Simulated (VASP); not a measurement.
A convergence study with VASP on V (bcc): a few settings are varied, all else stays as given below, so the limit is that of these other settings. The cell's lengths are 1 % over those of the tabulated start, so it is off equilibrium.

```xyz
1
Lattice="-1.5301 1.5301 1.5301 1.5301 -1.5301 1.5301 1.5301 1.5301 -1.5301" Properties=species:S:1:pos:R:3 pbc="T T T"
V      0.0000     0.0000     0.0000
```

The numbers are results of PBEsol GGA, VASP's PBE PAW potentials (set 64) (plane waves; VASP 6.6.1), not measurements. The last row used: ADDGRID = .TRUE., 500 eV cut-off, 19×19×19 Γ-centred mesh, first-order Methfessel-Paxton smearing of 0.10 eV, potentials V_sv.

| setting | E (eV/atom) | pressure (GPa) | plane waves |
|---|---|---|---|
| ADDGRID = unset, ENCUT = 200, PREC = Low | -8.6274 | -193.40 | 101 |
| ADDGRID = unset, ENCUT = 200, PREC = Normal | [?] | [?] | 101 |
| ADDGRID = .TRUE., ENCUT = 200, PREC = Normal | -8.6235 | -193.55 | 101 |
| ADDGRID = .TRUE., ENCUT = 200, PREC = Accurate | -8.6243 | -193.87 | 101 |
| ADDGRID = unset, ENCUT = 300, PREC = Low | -9.5721 | -16.85 | 178 |
| ADDGRID = unset, ENCUT = 300, PREC = Normal | -9.5683 | -17.07 | 178 |
| ADDGRID = .TRUE., ENCUT = 300, PREC = Normal | -9.5683 | -17.02 | 178 |
| ADDGRID = .TRUE., ENCUT = 300, PREC = Accurate | -9.5686 | -16.98 | 178 |
| ADDGRID = unset, ENCUT = 400, PREC = Low | -9.5640 | -17.63 | 268 |
| ADDGRID = unset, ENCUT = 400, PREC = Normal | -9.5601 | -17.79 | 268 |
| ADDGRID = .TRUE., ENCUT = 400, PREC = Normal | -9.5602 | -17.78 | 268 |
| ADDGRID = .TRUE., ENCUT = 400, PREC = Accurate | -9.5601 | -17.78 | 268 |
| ADDGRID = unset, ENCUT = 500, PREC = Low | -9.5629 | -16.34 | 374 |
| ADDGRID = unset, ENCUT = 500, PREC = Normal | -9.5590 | -16.53 | 374 |
| ADDGRID = .TRUE., ENCUT = 500, PREC = Normal | -9.5591 | -16.52 | 374 |
| ADDGRID = .TRUE., ENCUT = 500, PREC = Accurate | -9.5591 | -16.52 | 374 |

Task: What belongs in the gaps?

Result: 
- ADDGRID = unset, ENCUT = 200, PREC = Normal, E (eV/atom): -8.6237
- ADDGRID = unset, ENCUT = 200, PREC = Normal, pressure (GPa): -193.62

Left out are rungs that failed or repeat a setting and relaxations that didn't move; long series are thinned to 24 rows.

The compound is V in the bcc structure. The cell was not relaxed at this level. The run is not spin-polarised, so no magnetic state was tried.
